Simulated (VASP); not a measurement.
Calculation: PBE GGA, VASP's PBE PAW potentials (set 64) (plane waves; VASP 6.6.1).

Input for VASP

File KPOINTS:
```
Automatic mesh
0
Gamma
3 3 2
0 0 0
```

**INCAR**
```
SYSTEM = SnSe2
PREC = Accurate
ENCUT = 300
EDIFF = 1E-6
NELM = 100
ALGO = Normal
LREAL = .FALSE.
LASPH = .TRUE.
ISMEAR = 0
SIGMA = 0.01
GGA = PE
LMAXMIX = 4
LWAVE = .FALSE.
LCHARG = .FALSE.
ISIF = 2
```

### POSCAR
```
SnSe2
1
    3.8257640000     0.0000000000     0.0000000000
   -1.9128820000     3.3132090000     0.0000000000
    0.0000000000     0.0000000000     6.4586390000
Sn Se
1 2
Direct
  0.0000000000   0.0000000000   0.0000000000
  0.6666670000   0.3333330000   0.7571000000
  0.3333330000   0.6666670000   0.2429000000
```

POTCAR, in this order: Sn_d Se (PBE.64 set). Program: vasp_std.

The resulting files:

**OUTCAR**
```
 ion  position               nearest neighbor table
   1  0.000  0.000  0.000-   2 2.71   3 2.71   2 2.71   3 2.71   2 2.71   3 2.71
   2  0.667  0.333  0.757-   1 2.71   1 2.71   1 2.71
   3  0.333  0.667  0.243-   1 2.71   1 2.71   1 2.71
  LATTYP: Found a hexagonal cell.
 ALAT       =     3.8257640000
 C/A-ratio  =     1.6881958741
 Subroutine PRICEL returns:
 Original cell was already a primitive cell.
 Subroutine GETGRP returns: Found 12 space group operations
The static configuration has the point symmetry D_3d.
The dynamic configuration has the point symmetry D_3d.
 Subroutine INISYM returns: Found 12 space group operations
 Subroutine IBZKPT returns following result:
 Found      6 irreducible k-points:

 Following reciprocal coordinates:
            Coordinates               Weight
  0.000000  0.000000  0.000000      1.000000
  0.333333  0.000000  0.000000      6.000000
  0.333333  0.333333  0.000000      2.000000
  0.000000  0.000000  0.500000      1.000000
  0.333333  0.000000  0.500000      6.000000
  0.333333  0.333333  0.500000      2.000000
   k-points           NKPTS =      6   k-points in BZ     NKDIM =      6   number of bands    NBANDS=     17
   number of dos      NEDOS =    301   number of ions     NIONS =      3
   total plane-waves  NPLWV =  20736
   dimension x,y,z NGX =    24 NGY =   24 NGZ =   36
   dimension x,y,z NGXF=    48 NGYF=   48 NGZF=   72
   ions per type =               1   2
   PREC   = accura    normal or accurate (medium, high low for compatibility)
   ISTART =      0    job   : 0-new  1-cont  2-samecut
   ICHARG =      2    charge: 1-file 2-atom 10-const
   ISPIN  =      1    spin polarized calculation?
   LNONCOLLINEAR =      F non collinear calculations
   LSORBIT =      F    spin-orbit coupling
   INIWAV =      1    electr: 0-lowe 1-rand  2-diag
   ENCUT  =  300.0 eV  22.05 Ry    4.70 a.u.   5.40  5.40  9.12*2*pi/ulx,y,z
   NELM   =    100;   NELMIN=  2; NELMDL= -5     # of ELM steps
   EDIFF  = 0.1E-05   stopping-criterion for ELM
...
```

### OSZICAR
```
       N       E                     dE             d eps       ncg     rms          rms(c)
DAV:   1     0.159115591105E+03    0.15912E+03   -0.97124E+03   204   0.118E+03
DAV:   2     0.334045585000E+01   -0.15578E+03   -0.15178E+03   221   0.298E+02
DAV:   3    -0.112857999412E+02   -0.14626E+02   -0.14382E+02   255   0.100E+02
DAV:   4    -0.117339136356E+02   -0.44811E+00   -0.44757E+00   238   0.178E+01
DAV:   5    -0.117428326379E+02   -0.89190E-02   -0.89185E-02   285   0.252E+00    0.502E+00
DAV:   6    -0.114427168709E+02    0.30012E+00   -0.75010E-01   314   0.892E+00    0.327E+00
DAV:   7    -0.114227138220E+02    0.20003E-01   -0.19164E-01   243   0.287E+00    0.109E+00
DAV:   8    -0.114235393879E+02   -0.82557E-03   -0.15661E-02   251   0.124E+00    0.290E-01
DAV:   9    -0.114244076898E+02   -0.86830E-03   -0.18900E-03   243   0.326E-01    0.883E-02
DAV:  10    -0.114244293876E+02   -0.21698E-04   -0.14858E-04   278   0.904E-02    0.369E-02
DAV:  11    -0.114244827411E+02   -0.53353E-04   -0.73112E-05   225   0.504E-02    0.104E-02
DAV:  12    -0.114244837232E+02   -0.98209E-06   -0.31397E-06   203   0.142E-02
   1 F= -.11424484E+02 E0= -.11424484E+02  d E =-.102543E-22
```

OUTCAR:
```
------------------------ aborting loop because EDIFF is reached ----------------------------------------
  FORCE on cell =-STRESS in cart. coord.  units (eV):
  Direction    XX          YY          ZZ          XY          YZ          ZX
  --------------------------------------------------------------------------------------
  Total        2.5901133      2.5901136      0.7879676      0.0000000      0.0000000      0.0000000
  in kB       50.6898875     50.6898932     15.4209435      0.0000000      0.0000000      0.0000000
  external PRESSURE =      38.9335747 kB  Pullay stress =       0.0000000 kB
  volume of cell :       81.87
      direct lattice vectors                 reciprocal lattice vectors
     3.825764000  0.000000000  0.000000000     0.261385700  0.150911096  0.000000000
    -1.912882000  3.313209000  0.000000000     0.000000000  0.301822191  0.000000000
     0.000000000  0.000000000  6.458639000     0.000000000  0.000000000  0.154831382
 POSITION                                       TOTAL-FORCE (eV/Angst)
 -----------------------------------------------------------------------------------
      0.00000      0.00000      0.00000        -0.000000      0.000000      0.000000
      1.91288      1.10440      4.88984        -0.000000     -0.000000     -0.259796
     -0.00000      2.20881      1.56880         0.000000      0.000000      0.259796
 -----------------------------------------------------------------------------------
    total drift:                               -0.000000     -0.000000      0.000000
  FREE ENERGIE OF THE ION-ELECTRON SYSTEM (eV)
  ---------------------------------------------------
  free  energy   TOTEN  =       -11.4244837232 eV

  energy  without entropy=      -11.4244837232  energy(sigma->0) =      -11.42448372
```
(Selected blocks of OUTCAR.)

At this cut-off the stress carries a Pulay error, which pulls relaxed volumes low.

The structure is a computed database's SnSe2 entry with its cell scaled, so the stress and forces partly reflect that strain; how it stands against other phases isn't given here. The cell was not relaxed at this level. The k-mesh is coarse (spacing up to 0.63 per Å, 2π included), so the numbers may not be converged in it. The run is one of a series of settings (KPOINTS 3×3×2 Γ-centred mesh against the base run), some of them coarse on purpose.
